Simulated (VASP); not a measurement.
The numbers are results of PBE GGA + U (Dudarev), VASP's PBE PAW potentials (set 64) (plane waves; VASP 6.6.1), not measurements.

VASP input:

### INCAR
```
# general
SYSTEM   = FeS2
PREC     = Accurate
ENCUT    = 300   # plane-wave cut-off (eV)
LREAL    = .FALSE.
LASPH    = .TRUE.   # aspherical one-centre terms

# electronic loop
EDIFF    = 1E-6
NELM     = 100
ALGO     = Normal
LMAXMIX  = 4   # l cut-off of mixed one-centre charges

# smearing
ISMEAR   = -1   # Fermi-Dirac
SIGMA    = 0.01   # width (eV)

# functional
GGA      = PE

# DFT+U
LDAU     = .TRUE.
LDAUTYPE = 2   # Dudarev
LDAUL    = 2 -1
LDAUU    = 4.0 0
LDAUJ    = 0 0

# ions
ISIF     = 2   # forces and stress, cell fixed

# output
LWAVE    = .FALSE.
LCHARG   = .FALSE.
```

**KPOINTS**
```
Automatic mesh
0
Gamma
4 3 5
0 0 0
```

### POSCAR
```
FeS2
1
    4.4256200000     0.0000000000     0.0000000000
    0.0000000000     5.3965300000     0.0000000000
    0.0000000000     0.0000000000     3.3777000000
Fe S
2 4
Direct
  0.5000000000   0.5000000000   0.5000000000
  0.0000000000   0.0000000000   0.0000000000
  0.2995900000   0.8781800000   0.5000000000
  0.7004100000   0.1218200000   0.5000000000
  0.7995900000   0.6218200000   0.0000000000
  0.2004100000   0.3781800000   0.0000000000
```

POTCAR, in this order: Fe S (PBE.64 set). Program: vasp_std.

Output of the run:

**OUTCAR**
```
 ion  position               nearest neighbor table
   1  0.500  0.500  0.500-   3 2.23   4 2.23   5 2.25   6 2.25   5 2.25   6 2.25
   2  0.000  0.000  0.000-   5 2.23   6 2.23   3 2.25   4 2.25   3 2.25   4 2.25
   3  0.300  0.878  0.500-   4 2.21   1 2.23   2 2.25   2 2.25
   4  0.700  0.122  0.500-   3 2.21   1 2.23   2 2.25   2 2.25
   5  0.800  0.622  0.000-   6 2.21   2 2.23   1 2.25   1 2.25
   6  0.200  0.378  0.000-   5 2.21   2 2.23   1 2.25   1 2.25
  LATTYP: Found a simple orthorhombic cell.
 ALAT       =     3.3777000000
 B/A-ratio  =     1.3102466175
 C/A-ratio  =     1.5976936969
 Subroutine PRICEL returns:
 Original cell was already a primitive cell.
 Subroutine GETGRP returns: Found  8 space group operations
The static configuration has the point symmetry C_2h.
 The point group associated with its full space group is D_2h.
The dynamic configuration has the point symmetry C_2h.
 Subroutine INISYM returns: Found  8 space group operations
 Subroutine IBZKPT returns following result:
 Found     18 irreducible k-points:

 Following reciprocal coordinates:
            Coordinates               Weight
  0.000000  0.000000  0.000000      1.000000
  0.250000  0.000000  0.000000      2.000000
...
```

OSZICAR:
```
       N       E                     dE             d eps       ncg     rms          rms(c)
DAV:   1     0.263330820649E+03    0.26333E+03   -0.13011E+04   872   0.111E+03
DAV:   2     0.441047732190E+01   -0.25892E+03   -0.25400E+03   864   0.317E+02
DAV:   3    -0.280597954242E+02   -0.32470E+02   -0.31983E+02  1312   0.112E+02
DAV:   4    -0.293221170058E+02   -0.12623E+01   -0.12588E+01  1168   0.242E+01
DAV:   5    -0.293757324430E+02   -0.53615E-01   -0.53586E-01  1280   0.434E+00    0.263E+01
DAV:   6    -0.346114359442E+02   -0.52357E+01   -0.79167E+01  1304   0.106E+02    0.250E+01
DAV:   7    -0.278876721216E+02    0.67238E+01   -0.45189E+01  1320   0.109E+02    0.103E+01
DAV:   8    -0.286230942386E+02   -0.73542E+00   -0.45567E+00  1112   0.125E+01    0.453E+00
DAV:   9    -0.286118105886E+02    0.11284E-01   -0.67724E-01  1248   0.967E+00    0.172E+00
DAV:  10    -0.286768993096E+02   -0.65089E-01   -0.20827E-01  1384   0.362E+00    0.683E-01
DAV:  11    -0.287095968636E+02   -0.32698E-01   -0.60081E-02  1272   0.191E+00    0.347E-01
DAV:  12    -0.287108066595E+02   -0.12098E-02   -0.44203E-03  1088   0.593E-01    0.256E-01
DAV:  13    -0.287116432997E+02   -0.83664E-03   -0.38482E-03  1360   0.437E-01    0.112E-01
DAV:  14    -0.287116559905E+02   -0.12691E-04   -0.23180E-04  1064   0.129E-01    0.512E-02
DAV:  15    -0.287116553438E+02    0.64669E-06   -0.13250E-04  1248   0.761E-02    0.159E-02
DAV:  16    -0.287116589582E+02   -0.36144E-05   -0.16717E-05  1200   0.345E-02    0.432E-03
DAV:  17    -0.287116598180E+02   -0.85978E-06   -0.12245E-06   648   0.101E-02
   1 F= -.28711660E+02 E0= -.28711660E+02  d E =-.270493E-11
```

**OUTCAR**
```
------------------------ aborting loop because EDIFF is reached ----------------------------------------
  FORCE on cell =-STRESS in cart. coord.  units (eV):
  Direction    XX          YY          ZZ          XY          YZ          ZX
  --------------------------------------------------------------------------------------
  Total        1.9114195      2.6895043      3.4231621      0.0000000      0.0000000      0.0000000
  in kB       37.9626750     53.4162065     67.9873720      0.0000000      0.0000000      0.0000000
  external PRESSURE =      53.1220845 kB  Pullay stress =       0.0000000 kB
  volume of cell :       80.67
      direct lattice vectors                 reciprocal lattice vectors
     4.425620000  0.000000000  0.000000000     0.225957041  0.000000000  0.000000000
     0.000000000  5.396530000  0.000000000     0.000000000  0.185304260  0.000000000
     0.000000000  0.000000000  3.377700000     0.000000000  0.000000000  0.296059449
  FREE ENERGIE OF THE ION-ELECTRON SYSTEM (eV)
  ---------------------------------------------------
  free  energy   TOTEN  =       -28.7116598180 eV

  energy  without entropy=      -28.7116598180  energy(sigma->0) =      -28.71165982
```
(Selected blocks of OUTCAR.)

At this cut-off the stress carries a Pulay error, which pulls relaxed volumes low.

The structure comes from a computed database's FeS2 entry (Pnnm); how it stands against other phases isn't given here. The cell was not relaxed at this level. The run is one of a series of settings (LDAU = .TRUE., LDAUJ = 0 0, LDAUL = 2 -1, LDAUTYPE = 2, LDAUU = 4.0 0 against the base run), some of them coarse on purpose. The run is not spin-polarised, so no magnetic state was tried.
